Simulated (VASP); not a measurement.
A convergence study with VASP on VC (rock salt): one setting is varied, all else stays as given below, so the limit is that of these other settings.

```yaml
crystal:
  lattice:
    - [0.00000, 2.08000, 2.08000]
    - [2.08000, 0.00000, 2.08000]
    - [2.08000, 2.08000, 0.00000]
  atoms:
    - { symbol: V, position: [0.00000, 0.00000, 0.00000] }
    - { symbol: C, position: [0.50000, 0.50000, 0.50000] }
```

These are PBE GGA, VASP's PBE PAW potentials (set 64) (plane waves; VASP) values and carry that method's errors. The tightest run used: 700 eV cut-off, 25×25×25 Γ-centred mesh, first-order Methfessel-Paxton smearing of 0.10 eV, potentials V_sv C.

| setting | E (eV/atom) | pressure (GPa) | irreducible k-points |
|---|---|---|---|
| 1×1×1 mesh | 0.6776 | 146.46 | 1 |
| 2×2×2 mesh | -8.7938 | 15.52 | 3 |
| 3×3×3 mesh | -9.3469 | 4.60 | 4 |
| 4×4×4 mesh | -9.4313 | 2.51 | 8 |

Problem. These are the cheaper rows. Estimate the results at 25×25×25 mesh, and how far the last row shown lies from them.

Solution. 
```csv
quantity,tightest run,last row shown is off by
E (eV/atom),-9.5394,0.1081
pressure (GPa),-0.79,3.29
```

Left out are rungs that failed or repeat a setting and relaxations that didn't move; long series are thinned to 24 rows.

The compound is VC in the rock salt structure. The cell was not relaxed at this level. The run is not spin-polarised, so no magnetic state was tried. The electron count is odd and the run is not spin-polarised, which forces a metal.
